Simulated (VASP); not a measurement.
A convergence study with VASP on AlN (wurtzite): one setting is varied, all else stays as given below, so the limit is that of these other settings.

```yaml
crystal:
  lattice:
    - [1.55500, -2.69334, 0.00000]
    - [1.55500, 2.69334, 0.00000]
    - [0.00000, 0.00000, 4.98000]
  atoms:
    - { symbol: Al, position: [0.66667, 0.33333, 0.50000] }
    - { symbol: Al, position: [0.33333, 0.66667, 0.00000] }
    - { symbol: N, position: [0.66667, 0.33333, 0.88200] }
    - { symbol: N, position: [0.33333, 0.66667, 0.38200] }
```

Method: LDA (Ceperley-Alder, Perdew-Zunger), VASP's LDA PAW potentials (set 64) (plane waves; VASP). The tightest run used: 700 eV cut-off, 17×17×9 Γ-centred mesh, Gaussian smearing of 0.050 eV, potentials Al N.

```
setting     E (eV/atom)  pressure (GPa)  irreducible k-points
----------  -----------  --------------  --------------------
1×1×1 mesh      -5.0949            6.29                     1
2×2×1 mesh      -7.9680           -3.99                     2
3×3×2 mesh      -8.1624           -3.80                     6
4×4×2 mesh      -8.2016           -3.92                     8
5×5×3 mesh      -8.2077           -3.87                    10
```

### Question
These are the cheaper rows. Estimate the results at 17×17×9 mesh, and how far the last row shown lies from them.

### Answer

```tsv
quantity	tightest run	last row shown is off by
E (eV/atom)	-8.2098	0.0021
pressure (GPa)	-3.86	-0.01
```

The compound is AlN in the wurtzite structure. The cell was not relaxed at this level.
